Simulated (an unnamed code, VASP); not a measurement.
## Cross-check of NiSe (NiAs prototype) between VASP and the unnamed code

One calculation is typed for both programs; each brings its own data sets. How far apart do they land? The start cell is built, not measured: As first built, before any earlier steps moved the atoms or strained the cell (in the runner's words): NiAs prototype, lattice guessed from radii. The cell is taken from a series of runs on this material, whose earlier steps may have relaxed, scaled, displaced or heated it; both programs get it as it stands.

Calculated with the unnamed code; plane waves, with VASP 6.6.1 beside it; PBEsol, DFT+U.

In doubt: warnings of the run leave room for a lower electronic state, so energies may not be the lowest and differences between runs may mislead.

## Step 1: Starting point

It takes space group P6_3/mmc (No. 194, hexagonal). The conventional cell has a = 3.624 Å, b = 3.624 Å, c = 5.617 Å, α = 90.00°, β = 90.00°, γ = 120.00°. Ni has 6 Se at 2.52 Å and 2 Ni at 2.81 Å nearest. Nearest to Se lie 6 Ni at 2.52 Å. As first built, before any earlier steps moved the atoms or strained the cell (in the runner's words): NiAs prototype, lattice guessed from radii. Farther neighbours and most contacts between anions are not listed.

## Step 2: unnamed code: relaxation of cell and atoms, PBEsol, DFT+U

The unnamed code runs on its default PAW (the set named soft_2) files.

The relaxed volume is the usual yardstick between codes: in a stiff, nearly cubic crystal its relative difference is about their pressure difference at one cell divided by the bulk modulus.

input.yaml

```yaml
crystal:
  lattice:
    - [3.624171555, 0.0, 0.0]
    - [-1.812085777, 3.138624634, 0.0]
    - [0.0, 0.0, 5.6174]
  atoms:
    - { symbol: Ni, position: [0.0, 0.0, 0.0], spin: 2.0 }
    - { symbol: Ni, position: [0.0, 0.0, 0.5], spin: 2.0 }
    - { symbol: Se, position: [0.333333333, 0.666666667, 0.25] }
    - { symbol: Se, position: [0.666666667, 0.333333333, 0.75] }
magnetization:
  spin_polarized: true
kpoints:
  mp_grid: { grid: [7, 7, 4] }
hamiltonian:
  xc: pbesol
  hubbard:
    sites: [{ species: Ni, l: d, u_eff: 6.0 }]
    projectors: ortho-atomic
scf:
  occupations: { method: fermi_dirac, width: 0.05 }
output: {}
relax:
  cell: {}
  max_steps: 40
```

On the command line:

```console
> dft run input.yaml --threads 4 --pin off --max-ram 8192MiB --backend cpu --events-out ev --progress --plain --runs-dir out
```

Numbers of over 12 decimals in the logs are rounded to 6 here.

Output:

```text
Engine: dft, aarch64-unknown-linux-gnu
Pseudopotentials: kind: paw
Pseudopotential: Ni, paw, valence charge 18, recommended cutoff 420 eV (normal), Ni.paw
Pseudopotential: Se, paw, valence charge 16, recommended cutoff 420 eV (normal), Se.paw
Functional definition: PBEsol
  exchange = pbesol_x
  correlation = pbesol_c
Crystal: 4 atoms, lattice volume = 63.897 Å³
Basis set: ecut = 420 eV, 1243 PW (Γ), exchange–correlation on 50×50×80 points (8 copies of the dense FFT grid, shifted against one another)
Bands: 44, of which v1, the nominal top of the filled ones, is band 34 counted from 1 (33 counted from 0)
Symmetry: 24 space group operations
Space group: P63/mmc (ITA 194), of the structure as read, at distance tolerance 4.0e-5 Å
Magnetic group: BNS 194.263 (UNI 1493), of the structure as read, at distance tolerance 4.0e-5 Å
k-points: 24 of 196
Non-local potential: Ni, projectors of the file, l = 0: 3, l = 1: 2, l = 2: 3, l = 3: 1
Non-local potential: Se, projectors of the file, l = 0: 2, l = 1: 2, l = 2: 3, l = 3: 1
PAW form: soft (Blöchl's): semilocal exchange-correlation on the pseudo side does not see the compensation charge
PAW frozen core: Ni, regenerated for the run's functional, and the local potential with it (the file was generated under x = pbe(κ = 0.804, μ = 0.219515), c = pbe(β = 0.066725))
PAW frozen core: Se, regenerated for the run's functional, and the local potential with it (the file was generated under x = pbe(κ = 0.804, μ = 0.219515), c = pbe(β = 0.066725))
PAW one-centre angular grid: Ni, 590 points (default); XC on 64 Gauss nodes
PAW one-centre angular grid: Se, 590 points (default); XC on 64 Gauss nodes
Initial density: superposition of atomic densities (chi_scale 0.1, normalization cell)
Starting moments: Σ|m| = 4 μB on 2 of 4 sites
Initial wavefunctions: pseudopotential atomic-orbital guess
Functional: x = pbesol(κ = 0.804, μ = 0.123457), c = pbesol(β = 0.046)
SCF iter   1: F=—  HF=-22453.901444 eV  |F-HF|=—  |Δ(HF+E_count)|=         —  Δρ=2.17e-1 (↑3.48e-2 ↓2.17e-1)  dr2=2.07e1  dr2_m=8.55e0  M=0.991 μB ∫|m|=1.076 μB  β_m=0.30  ethr=3.10e-3  ⟨swp⟩=5.9  Hψ=7332  notcnv=0  defer=3
preconditioner: auto → Kerker (q_TF=auto, 2.757 Å⁻¹)  [metal: Δε(μ)=0.012 eV  Ē_g=11.956 eV  σ=0.050 eV  W_gap=0.06  n_scr=22 (ndim 8)  ℏωp=26.3 eV  f_vac=0.000  D(μ)=1.69/eV (n_scr^D=8)]
spin=Collinear: Kerker preconditioning applied to the charge; magnetization (m = ρ↑ − ρ↓) channel mixes plain (no charge-response kernel on spin).
SCF iter   2: F=—  HF=-22453.267348 eV  |F-HF|=—  |Δ(HF+E_count)|=   6.34e-1  Δρ=6.44e-2 (↑6.03e-2 ↓6.44e-2)  dr2=8.52e-1  dr2_m=2.08e0  M=1.566 μB ∫|m|=1.662 μB  β_m=0.30  ethr=3.10e-3  ⟨swp⟩=3.0  Hψ=4855  notcnv=0  defer=142
SCF iter   3: F=—  HF=-22453.667597 eV  |F-HF|=—  |Δ(HF+E_count)|=   4.00e-1  Δρ=6.56e-2 (↑3.91e-2 ↓6.56e-2)  dr2=1.21e0  dr2_m=1.51e0  M=1.378 μB ∫|m|=1.451 μB  β_m=0.30  ethr=1.25e-3  ⟨swp⟩=2.5  Hψ=3680  notcnv=0  defer=135
SCF iter   4: F=—  HF=-22453.999350 eV  |F-HF|=—  |Δ(HF+E_count)|=   3.32e-1  Δρ=4.62e-2 (↑4.62e-2 ↓3.81e-2)  dr2=3.43e0  dr2_m=9.61e-2  M=2.301 μB ∫|m|=2.326 μB  β_m=1.00  ethr=1.25e-3  ⟨swp⟩=3.0  Hψ=3320  notcnv=0  defer=135
SCF iter   5: F=—  HF=-22453.948981 eV  |F-HF|=—  |Δ(HF+E_count)|=   5.04e-2  Δρ=1.92e-2 (↑1.92e-2 ↓7.07e-3)  dr2=1.46e-1  dr2_m=7.50e-2  M=2.008 μB ∫|m|=2.035 μB  β_m=0.30  ethr=1.25e-3  ⟨swp⟩=2.4  Hψ=3176  notcnv=0  defer=131
SCF iter   6: F=—  HF=-22454.125194 eV  |F-HF|=—  |Δ(HF+E_count)|=   1.76e-1  Δρ=3.55e-2 (↑6.48e-3 ↓3.55e-2)  dr2=5.68e-1  dr2_m=2.11e-1  M=1.696 μB ∫|m|=1.730 μB  β_m=0.30  ethr=2.15e-4  ⟨swp⟩=3.0  Hψ=3448  notcnv=0  defer=131
Mixer restart at iter 6: flushing history
spin-set hold released at iteration 6 (site moments contracting): the magnetisation degrees of freedom join the quasi-Newton model from the next iteration; the mixer history was flushed
SCF iter   7: F=—  HF=-22454.160325 eV  |F-HF|=—  |Δ(HF+E_count)|=   3.51e-2  Δρ=8.49e-3 (↑8.49e-3 ↓7.33e-3)  dr2=8.43e-3  dr2_m=3.46e-2  M=1.866 μB ∫|m|=1.891 μB  β_m=0.35  ethr=2.15e-4  ⟨swp⟩=2.6  Hψ=3835  notcnv=0  defer=137
SCF iter   8: F=—  HF=-22454.762651 eV  |F-HF|=—  |Δ(HF+E_count)|=         —  Δρ=3.54e-2 (↑2.01e-2 ↓3.54e-2)  dr2=2.15e-1  dr2_m=4.29e-1  M=2.830 μB ∫|m|=2.852 μB  β_m=1.00  ethr=1.24e-5  ⟨swp⟩=2.0  Hψ=4022  notcnv=0  defer=137
Mixer restart at iter 8: flushing history
SCF iter   9: F=—  HF=-22454.382416 eV  |F-HF|=—  |Δ(HF+E_count)|=         —  Δρ=9.57e-3 (↑9.57e-3 ↓4.33e-3)  dr2=4.02e-2  dr2_m=7.87e-3  M=2.884 μB ∫|m|=2.907 μB  β_m=0.35  ethr=7.35e-5  ⟨swp⟩=3.0  Hψ=4431  notcnv=0  defer=139
Mixer restart at iter 9: flushing history
SCF iter  10: F=—  HF=-22454.365638 eV  |F-HF|=—  |Δ(HF+E_count)|=   1.68e-2  Δρ=1.36e-2 (↑4.69e-3 ↓1.36e-2)  dr2=1.30e-1  dr2_m=3.85e-2  M=3.050 μB ∫|m|=3.074 μB  β_m=0.43  ethr=5.92e-5  ⟨swp⟩=2.2  Hψ=4392  notcnv=0  defer=139
[...]
k-point 2 ↑: bands = [... 30 lower, 10.4924, 10.9545, 12.9329, 13.0769, 14.3685, 15.0704, 17.5594, 17.7135, ... 6 higher]
  k-point 98 ↓: bands = [... 30 lower, 9.8953, 10.4009, 11.4633, 12.2273, 13.7762, 14.4907, 17.3411, 18.3782, ... 6 higher]
Occupation matrices written to <dir>
--- The result so far, ahead of a search for a lower minimum behind the relaxation; the run's own can be another ---
--- Relaxed structure (20 steps of the walk, 19 accepted, 3 SCFs on fresh bases) ---
  F+E_penalty+E_count = -22454.92914010 eV   max|allowed force component| = 8.704e-4 eV/Å   (the final SCF, on the basis selected at the relaxed cell)
  cell:  # Å, volume = 64.2679 Å³
    - [3.694558, -0.00999022, -0.032377]
    - [-1.855931, 3.195032, 0.033887]
    - [-0.050183, 0.031676, 5.453662]
  atoms:
    - { symbol: Ni, position: [2.365410986556244e-10, -3.193077533262875e-10, -2.6053903613808736e-10], spin: 1.17 }
    - { symbol: Ni, position: [-2.879554971205178e-10, 3.9045537116033646e-10, 0.500000], spin: -1.08 }
    - { symbol: Se, position: [0.334089, 0.665970, 0.249156], spin: 0.01 }
    - { symbol: Se, position: [0.665911, 0.334030, 0.750844], spin: 0.01 }
--- Search for a lower minimum behind the relaxation: the rows below count on from the relaxation's ---
Stability of the state it starts from, as read at its close in the collinear treatment: not read negative (Ritz values of 1 − χ₀K, real part plus size of imaginary part, from 0.48 to 0.99, by its mixing steps under no symmetry); nothing settles its magnetic order
iter 1 solved again at ethr=5.12e-8 eV; its pass at ethr=3.10e-3 eV (dr2=3.48e-5 eV) is discarded
SCF iter   1: F=—  HF=-22454.929140 eV  |F-HF|=—  |Δ(HF+E_count)|=         —  Δρ=2.45e-7 (↑2.20e-7 ↓2.45e-7)  dr2=5.13e-11  dr2_m=1.27e-11  M=0.061 μB ∫|m|=2.733 μB  β_m=0.30  ethr=5.12e-8  ⟨swp⟩=3.0  Hψ=55347  notcnv=0
eigensolver tolerance schedule: the retry pair's looser diagonalisation over-reported the residual by 677682.46 of it (diagonalisation noise at an unbounded share of the residual, at the tolerance the schedule requests for it); recorded, not acted on — ethr = c·dr2/N_el stays at c = 1.0e-1
preconditioner: auto → Kerker (q_TF=auto, 2.754 Å⁻¹)  [metal: Δε(μ)=0.081 eV  Ē_g=11.758 eV  σ=0.050 eV  W_gap=0.37  n_scr=22 (ndim 8)  ℏωp=26.2 eV  f_vac=0.021  D(μ)=0.55/eV (n_scr^D=2)]
spin=Collinear: Kerker preconditioning applied to the charge; magnetization (m = ρ↑ − ρ↓) channel mixes plain (no charge-response kernel on spin).
SCF iter   2: F=-22454.929140 eV  HF=-22454.929140 eV  |F-HF|=0.00e0  |Δ(HF+E_count)|=   3.49e-9  Δρ=1.69e-7 (↑1.69e-7 ↓1.21e-7)  dr2=1.53e-11  dr2_m=4.57e-12  M=0.061 μB ∫|m|=2.733 μB  ethr=1.00e-12  ⟨swp⟩=4.2  Hψ=27911  notcnv=0
SCF 1 converged in 2 iterations: F = -22454.929140 eV  dr2 = 1.53e-11
WARN: a single-point calculation of the run's input, under the relaxation's own `scf.mixing.negative_modes` where the relaxation goes by `scf.lower_state_search: light` itself or types `scf.max_iter`, was made at the relaxed geometry, from the density of the relaxation's final state, in 2 SCF iterations in all. It converged -0.0 meV from the relaxation's final energy, with moments (1.21, -1.16, 0.01, 0.01 Bohr magnetons, atom by atom), which does not count as lower, and the relaxation's result stands. No further magnetic order was relaxed to its end, and one can end lower (see `relax.adjacent_minimum`). [rest of the remark cut]
SCF converged after 11 iterations
Magnetization: 0.0609 μB (34.0304 up, 33.9696 down)
Absolute magnetization: 2.7361 μB (∫|ρ↑−ρ↓|, with the PAW one-centre terms)
Spin contamination: 1.4618 ħ² per cell (⟨S²⟩ above its minimum at these occupations)
Per-site moments (μB) at R_I (Å): [(1.208167, 1.036025), (-1.164999, 1.036944), (0.00518599, 1.036025), (0.00518599, 1.036025)]
Free energy (F): -22454.929140 eV
Harris-Foulkes:  -22454.929140 eV  (|F-HF|=7.28e-12)
Internal energy: -22454.924438 eV  (E = F + TS)
E sigma→0 (E₀):  -22454.926789 eV
Entropy (-TS):   -0.004702 eV (-1.175 meV/atom)
Fermi energy:    13.209344 eV
--- Per-component energies (eV) ---
  E_band       = -1411.464499
  E_kinetic    = 800.908882
  E_local      = -12305.100401  (includes V_loc(G=0)·N_el)
  E_nonlocal   = 107.330835
  E_hartree    = 5537.793239
  E_xc         = -373.138009
  E_vxc        = -411.625252  (∫ρ·V_xc dr)
  E_hubbard    = 3.426550  (on-site DFT+U / exact-exchange correction)
  E_vhub       = -45.427391  (the Hubbard potential's part of the band-sum identity)
  E_paw        = -6938.543410  (= ΣΔE_a)
  E_vpaw       = -633.137546  (= ΣTr[D̂ρ^β])
  E_aug_tail   = -0.000242  (compensation charges beyond the density's cutoff)
  E_ewald      = -9290.013359
  E_core_change = 2.411479  (= ΣΔE_core)
  E_smearing   = -0.004702  (= −TS)
  E_closure    = 0.000000  (closes the sum)
  Σ components = -22454.929140   (vs F -22454.929140, Δ=0.00e0)
--- Forces (eV/Å), atoms counted from 1 ---
  atom   1  Ni    -0.00000000     0.00000000     0.00000001
  atom   2  Ni     0.00000000    -0.00000000    -0.00000002
  atom   3  Se    -0.00001111    -0.00068518     0.00087042
  atom   4  Se     0.00001111     0.00068518    -0.00087041
  max |Σ_I F_I| component: 4.18e-9 eV/Å
--- Stress (GPa, compression-positive) ---
        0.004633      -0.000811       0.019934
       -0.000811      -0.003725      -0.034624
        0.019938      -0.034626      -0.006446
  P = ⅓ Tr σ = -0.0018 GPa (-0.018 kbar)
--- Band table (eV; the first three rows and the last of 198) ---
  k-point 0 ↑: bands = [... 30 lower, 11.6180, 12.2089, 12.2238, 13.4093, 14.4833, 15.1309, 16.2179, 16.2826, ... 6 higher]
  k-point 1 ↑: bands = [... 30 lower, 11.1951, 12.0171, 12.5978, 12.7282, 14.4351, 15.1052, 16.7520, 17.2774, ... 6 higher]
  k-point 2 ↑: bands = [... 30 lower, 10.4924, 10.9545, 12.9329, 13.0769, 14.3685, 15.0704, 17.5594, 17.7135, ... 6 higher]
  k-point 98 ↓: bands = [... 30 lower, 9.8953, 10.4009, 11.4633, 12.2273, 13.7762, 14.4907, 17.3411, 18.3782, ... 6 higher]
--- Relaxed structure (20 steps of the walk, 19 accepted, 3 SCFs on fresh bases) ---
  F+E_penalty+E_count = -22454.92914010 eV   max|allowed force component| = 8.704e-4 eV/Å   (the final SCF, on the basis selected at the relaxed cell)
  cell:  # Å, volume = 64.2679 Å³
    - [3.694558, -0.00999022, -0.032377]
    - [-1.855931, 3.195032, 0.033887]
    - [-0.050183, 0.031676, 5.453662]
  atoms:
    - { symbol: Ni, position: [2.365410986556244e-10, -3.193077533262875e-10, -2.6053903613808736e-10], spin: 1.17 }
    - { symbol: Ni, position: [-2.879554971205178e-10, 3.9045537116033646e-10, 0.500000], spin: -1.08 }
    - { symbol: Se, position: [0.334089, 0.665970, 0.249156], spin: 0.01 }
    - { symbol: Se, position: [0.665911, 0.334030, 0.750844], spin: 0.01 }
```

Wall time 10 min (4 threads of Arm Neoverse V1, shared host); peak memory 1.7 GiB.

(Part 1 of 2 ends here.)

[Lines on the potential files, build, host, timing and source positions are cut from VASP's logs without a mark.]

[Logs are printed without paths, hosts, clocks, repeated set-up lines and the standing remarks that a program may print on its own settings, such as how far it seeks lower states.]

[Hosts, paths, dates, database ids (printed as entryN), source tags and the programs' standing remarks are cut or masked in the printed files.]

[VASP runs that did not converge can be left out without a line of their own.]
